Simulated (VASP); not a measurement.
A convergence study with VASP on PbTe (rock salt): a few settings are varied, all else stays as given below, so the limit is that of these other settings. The cell's lengths are 1 % over those of the tabulated start and one atom is moved, so it is off equilibrium.

```
PbTe
1.0
    0.00000     3.26230     3.26230
    3.26230     0.00000     3.26230
    3.26230     3.26230     0.00000
Te Pb
1 1
Direct
  0.50000   0.50000   0.50000
  0.99071   0.00929   0.00929
```

Calculation: PBE GGA, VASP's PBE PAW potentials (set 64) (plane waves; VASP 6.6.1). The last row used: ADDGRID = .TRUE., 500 eV cut-off, 8×8×8 Γ-centred mesh, Gaussian smearing of 0.050 eV, potentials Te Pb_d.

Unless said otherwise, spin-orbit coupling is left out, though it shifts the bands of the heavy elements here. Gaps are read on the run's mesh, which can miss a band edge.

```
setting                                         E (eV/atom)  pressure (GPa)  gap on the mesh (eV)  plane waves
----------------------------------------------  -----------  --------------  --------------------  -----------
ADDGRID = unset, ENCUT = 200, PREC = Low            -3.7028           -9.06                 0.822          459
ADDGRID = unset, ENCUT = 200, PREC = Normal         -3.7020           -9.07                 0.822          459
ADDGRID = .TRUE., ENCUT = 200, PREC = Normal        -3.7018           -9.08                 0.822          459
ADDGRID = .TRUE., ENCUT = 200, PREC = Accurate          ___             ___                 0.822          459
ADDGRID = unset, ENCUT = 300, PREC = Low                ___             ___                 0.813          869
ADDGRID = unset, ENCUT = 300, PREC = Normal         -3.7584            0.56                 0.813          869
ADDGRID = .TRUE., ENCUT = 300, PREC = Normal        -3.7584            0.56                 0.813          869
ADDGRID = .TRUE., ENCUT = 300, PREC = Accurate      -3.7584            0.56                 0.813          869
ADDGRID = unset, ENCUT = 400, PREC = Low            -3.7605            0.84                 0.812         1283
ADDGRID = unset, ENCUT = 400, PREC = Normal         -3.7594            0.82                 0.812         1283
ADDGRID = .TRUE., ENCUT = 400, PREC = Normal        -3.7593            0.82                 0.812         1283
ADDGRID = .TRUE., ENCUT = 400, PREC = Accurate      -3.7593            0.82                 0.812         1283
ADDGRID = unset, ENCUT = 500, PREC = Low            -3.7597            0.84                 0.812         1807
ADDGRID = unset, ENCUT = 500, PREC = Normal         -3.7594            0.84                 0.812         1807
ADDGRID = .TRUE., ENCUT = 500, PREC = Normal        -3.7594            0.84                 0.812         1807
ADDGRID = .TRUE., ENCUT = 500, PREC = Accurate      -3.7594            0.84                 0.812         1807
```

**Question.** Some entries are withheld; supply them.

**Answer.** 
- ADDGRID = unset, ENCUT = 300, PREC = Low, E (eV/atom): -3.7596
- ADDGRID = unset, ENCUT = 300, PREC = Low, pressure (GPa): 0.57
- ADDGRID = .TRUE., ENCUT = 200, PREC = Accurate, E (eV/atom): -3.6978
- ADDGRID = .TRUE., ENCUT = 200, PREC = Accurate, pressure (GPa): -9.10

Left out are rungs that failed or repeat a setting and relaxations that didn't move; long series are thinned to 24 rows.

The compound is PbTe in the rock salt structure. The cell was not relaxed at this level, it is distorted from the ideal structure.
